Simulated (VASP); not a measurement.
Write the native input for VASP 6.6.1 that does the following.

* Task: relaxation of cell and atoms
* Functional: PBE
* Potentials or basis: VASP PAW PBE potentials, release 64 (Ga_d, F)
* Cutoff: 600 eV
* k mesh: 6 × 6 × 6
* Occupations: gaussian, width 0.1 eV
* Spin: no spin polarisation
* Dipole correction: no
* Further INCAR settings: ALGO = Fast; EDIFF = 1e-06; IBRION = 2; EDIFFG = -0.04; NSW = 90; ISIF = 3

The structure of GaF lies in POSCAR:

```
GaF
1.0
    0.0000000000      2.5769602800      2.5769602800
    2.5769602800      0.0000000000      2.5769602800
    2.5769602800      2.5769602800      0.0000000000
Ga F
1 1
Direct
    0.2500000000      0.2500000000      0.2500000000
    0.0000000000      0.0000000000      0.0000000000
```

The cell was built by a generator and needn't be a form met in nature.

The cell isn't the ideal one: species swapped into the ZnTe type (F-43m, No. 216).

The input as run:

INCAR

```
SYSTEM = GaF
PREC     = Accurate       ! precision mode
ENCUT    = 600            ! plane-wave cutoff, eV
EDIFF    = 1E-6           ! SCF threshold, eV
ISMEAR   = 0              ! smearing method
SIGMA    = 0.1            ! smearing width, eV
LREAL    = .False.        ! projectors in reciprocal space
LASPH    = .True.         ! aspherical terms in the spheres
NELM     = 60             ! most SCF steps
ALGO     = Fast           ! electronic algorithm
ISIF     = 3              ! what is computed and relaxed
LWAVE    = .False.        ! write WAVECAR
LCHARG   = .False.        ! write CHGCAR
GGA      = PE             ! functional
IBRION   = 2              ! ionic algorithm
NSW      = 90             ! ionic steps
EDIFFG   = -0.04          ! ionic threshold
```

KPOINTS

```
Automatic mesh
0
Gamma
  6 6 6
  0 0 0
```

Potentials or basis: VASP PAW PBE potentials, release 64 (Ga_d, F).

Command:

```console
$ cat potpaw_PBE.64/Ga_d/POTCAR potpaw_PBE.64/F/POTCAR > POTCAR
$ mpirun -np 1 vasp_std > vasp.out
```

Results of the run:

- Relaxed volume: 22.89 Å³/atom
- Relaxed cell: a = 4.016 Å, b = 4.016 Å, c = 4.016 Å, α = 60.00°, β = 60.00°, γ = 60.00°
- Space group after relaxing (to 0.05 Å): F-43m (No. 216)
- Energy gained by relaxing: 205.7 meV/atom
- Ionic steps: 4
- Pressure after relaxing: -0.1 GPa
- Band gap on the k mesh: 2.24 eV, indirect (least direct gap 2.25 eV)

Caveat: the volume moved by over 15 % at a fixed basis, so the end points are rough.

Wall time 27 s on 1 thread of Intel(R) Xeon(R) 6975P-C (Granite Rapids), with other jobs on the host, peak memory 0.17 GiB.
